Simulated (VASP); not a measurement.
VASP runs on CaBr₂ (space group P1) share one base input (PBEsol GGA, plane waves, VASP's PBE PAW potentials (set 64)) and change the settings named in each case.

File KPOINTS:
```
Automatic mesh
0
Gamma
2 2 3
0 0 0
```

INCAR:
```
SYSTEM = CaBr2
PREC = Accurate
ENCUT = 300
EDIFF = 1E-6
NELM = 100
ALGO = Normal
LREAL = .FALSE.
LASPH = .TRUE.
ISMEAR = 0
SIGMA = 0.01
GGA = PS
LMAXMIX = 4
LWAVE = .FALSE.
LCHARG = .FALSE.
ISIF = 2
```

POSCAR:
```
CaBr2
1
    6.8081200000     0.0000000000     0.0000000000
    0.0000000000     6.8081200000     0.0000000000
    0.0000000000     0.0000000000     4.3798700000
Ca Br
2 4
Direct
  0.0181950000   0.0082300000   0.0069380000
  0.4992790000   0.4910050000   0.5108310000
  0.7994430000   0.1981810000   0.5183080000
  0.1982550000   0.8078410000   0.4972140000
  0.3078940000   0.2963880000  -0.0240480000
  0.6769350000   0.6983550000  -0.0092420000
```

POTCAR, in this order: Ca_sv Br (PBE.64 set). Program: vasp_std.

```csv
change,E(σ→0) (eV/atom),pressure (GPa),largest force (eV/Å)
base run,-3.9483,-0.46,0.595
"GGA removed, POTCAR Ca_sv Br (LDA.64 set)",-4.1657,-1.93,0.562
"GGA_COMPAT = .FALSE., LNONCOLLINEAR = .TRUE., LSORBIT = .TRUE., MAGMOM = 0.0 0.0 0.0 0.0 0.0 0.0 0.0 0.0 0.0 0.0 0.0 0.0 0.0 0.0 0.0 0.0 0.0 0.0, program vasp_ncl",-3.9661,-0.45,0.595
KPOINTS 1×1×2 Γ-centred mesh,-3.9151,-0.25,0.576
```
 Energies of different potentials or functionals have different zeros.  At 300 eV the pressure can carry a Pulay error.

Left out are runs that ran out of time, are held back, or changed the cell or the kind of run, fixed moments of cells without a moment, rows past the twelfth, gaps on odd meshes, pressures of charged cells and columns that move by less than the noise.

The structure comes from a computed database's CaBr2 entry; how it stands against other phases isn't given here. The cell was not relaxed at this level, its atoms were moved at random.
